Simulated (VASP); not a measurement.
Output of a VASP run:

OSZICAR:
```
       N       E                     dE             d eps       ncg     rms          rms(c)
DAV:   1     0.102353770608E+03    0.10235E+03   -0.89007E+03  1524   0.116E+03
DAV:   2    -0.980890827969E+01   -0.11216E+03   -0.11007E+03  1976   0.209E+02
DAV:   3    -0.138939414144E+02   -0.40850E+01   -0.40446E+01  1829   0.427E+01
DAV:   4    -0.139479794993E+02   -0.54038E-01   -0.54034E-01  2049   0.524E+00
DAV:   5    -0.139486720837E+02   -0.69258E-03   -0.69258E-03  1864   0.484E-01    0.121E+01
DAV:   6    -0.137066535654E+02    0.24202E+00   -0.25640E+00  1535   0.147E+01    0.815E+00
DAV:   7    -0.135860334187E+02    0.12062E+00   -0.61863E-01  1528   0.804E+00    0.365E+00
DAV:   8    -0.135652607947E+02    0.20773E-01   -0.72340E-02  1633   0.217E+00    0.941E-01
DAV:   9    -0.135629466040E+02    0.23142E-02   -0.10088E-02  1689   0.956E-01    0.453E-01
DAV:  10    -0.135630684385E+02   -0.12183E-03   -0.14790E-03  1753   0.273E-01    0.792E-02
DAV:  11    -0.135630374535E+02    0.30985E-04   -0.23219E-04  1815   0.133E-01    0.419E-02
DAV:  12    -0.135630397677E+02   -0.23142E-05   -0.15298E-05  1689   0.296E-02    0.344E-02
DAV:  13    -0.135630396831E+02    0.84616E-07   -0.40157E-06  1640   0.133E-02    0.621E-03
DAV:  14    -0.135630391972E+02    0.48587E-06   -0.19894E-06  1871   0.126E-02    0.144E-03
DAV:  15    -0.135630392900E+02   -0.92795E-07   -0.14366E-07  1184   0.269E-03
   1 F= -.13563039E+02 E0= -.13562961E+02  d E =-.235193E-03
```

File OUTCAR:
```
------------------------ aborting loop because EDIFF is reached ----------------------------------------
  FORCE on cell =-STRESS in cart. coord.  units (eV):
  Direction    XX          YY          ZZ          XY          YZ          ZX
  --------------------------------------------------------------------------------------
  Total       -0.3309603     -0.3309602     -0.6817255      0.0000000      0.0000000      0.0000000
  in kB       -6.8194537     -6.8194522    -14.0469886      0.0000000      0.0000000      0.0000000
  external PRESSURE =      -9.2286315 kB  Pullay stress =       0.0000000 kB
  volume of cell :       77.76
      direct lattice vectors                 reciprocal lattice vectors
     2.042044271 -3.536924037  0.000000000     0.244852674 -0.141365773  0.000000000
     2.042044271  3.536924037  0.000000000     0.244852674  0.141365773  0.000000000
     0.000000000  0.000000000  5.382896150     0.000000000  0.000000000  0.185773601
 POSITION                                       TOTAL-FORCE (eV/Angst)
 -----------------------------------------------------------------------------------
      2.04204      1.17898      1.36324         0.000000     -0.000000     -0.099114
      2.04204     -1.17898      3.96966         0.000000      0.000000      0.340458
      0.00000      0.00000      0.00000        -0.000000     -0.000000     -0.241345
 -----------------------------------------------------------------------------------
    total drift:                               -0.000000      0.000011     -0.000084
  FREE ENERGIE OF THE ION-ELECTRON SYSTEM (eV)
  ---------------------------------------------------
  free  energy   TOTEN  =       -13.5630392900 eV

  energy  without entropy=      -13.5628040972  energy(sigma->0) =      -13.56296089
```
(Selected blocks of OUTCAR.)

POSCAR:
```
PtTe2
1
    2.0420442713    -3.5369240368    -0.0000000000
    2.0420442713     3.5369240368     0.0000000000
   -0.0000000000     0.0000000000     5.3828961505
Te Pt
2 1
Direct
  0.3333330000   0.6666670000   0.2532536972
  0.6666670000   0.3333330000   0.7374576228
  1.0000000000   0.0000000000   0.0000000000
```

Problem. Reconstruct the remaining input files.

Solution. Several could match; the one computed here: the input of the run itself, PBE GGA, plane waves, VASP's PBE PAW potentials (set 64).

### INCAR
```
# general
SYSTEM  = PtTe2
PREC    = Accurate
ENCUT   = 480   # plane-wave cut-off (eV)
LREAL   = .FALSE.   # projection in real space or not
LASPH   = .TRUE.

# electronic loop
EDIFF   = 1E-7   # SCF stop (eV)
NELM    = 100   # most electronic steps
ALGO    = Normal
LMAXMIX = 6   # l cut-off of mixed one-centre charges

# smearing
ISMEAR  = 1   # Methfessel-Paxton
SIGMA   = 0.1   # width (eV)

# functional
GGA     = PE   # PBE

# ions
ISIF    = 2   # forces and stress, cell fixed

# output
LWAVE   = .FALSE.
LCHARG  = .FALSE.
```

**KPOINTS**
```
Automatic mesh
0
Gamma
8 8 6
0 0 0
```

POTCAR, in this order: Te Pt (PBE.64 set). Program: vasp_std.

The compound is PtTe2 in the 1T layered structure. This cell was strained or had an atom moved on purpose.
